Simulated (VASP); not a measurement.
These are PW91 GGA, VASP's PBE PAW potentials (set 64) (plane waves; VASP) values and carry that method's errors.

VASP input:

### INCAR
```
! general
SYSTEM=Be2C
PREC  =Accurate
ENCUT =520
LREAL =.FALSE.   ! projection in real space or not
LASPH =.TRUE.   ! aspherical one-centre terms

! electronic loop
EDIFF =1E-7   ! SCF stop (eV)
NELM  =100
ALGO  =Normal

! smearing
ISMEAR=-5

! functional
GGA   =91   ! PW91

! ions
ISIF  =2   ! forces and stress, cell fixed

! output
LWAVE =.FALSE.
LCHARG=.TRUE.
LORBIT=11
NEDOS =601   ! DOS grid

! other
LEFG  =.TRUE.
```

### POSCAR
```
Be2C
1
    0.0000000000     2.1640187682     2.1640187682
    2.1640187682     0.0000000000     2.1640187682
    2.1640187682     2.1640187682     0.0000000000
Be C
2 1
Direct
  0.2500000000   0.2500000000   0.2500000000
  0.7500000000   0.7500000000   0.7500000000
  0.0000000000   0.0000000000   0.0000000000
```

**KPOINTS**
```
Automatic mesh
0
Gamma
10 10 10
0 0 0
```

POTCAR, in this order: Be C (PBE.64 set). Program: vasp_std.

Question: What will the output report for the number of irreducible k-points (NKPTS), largest plane-wave count, number of space-group operations, FFT grid (NGX, NGY, NGZ)?

Answer: 
| Property | Result |
|---|---|
| number of irreducible k-points (NKPTS) | 47 |
| largest plane-wave count | 568 |
| number of space-group operations | 48 |
| FFT grid (NGX, NGY, NGZ) | 24 × 24 × 24 |

The compound is Be2C in the antifluorite structure. It was relaxed first.
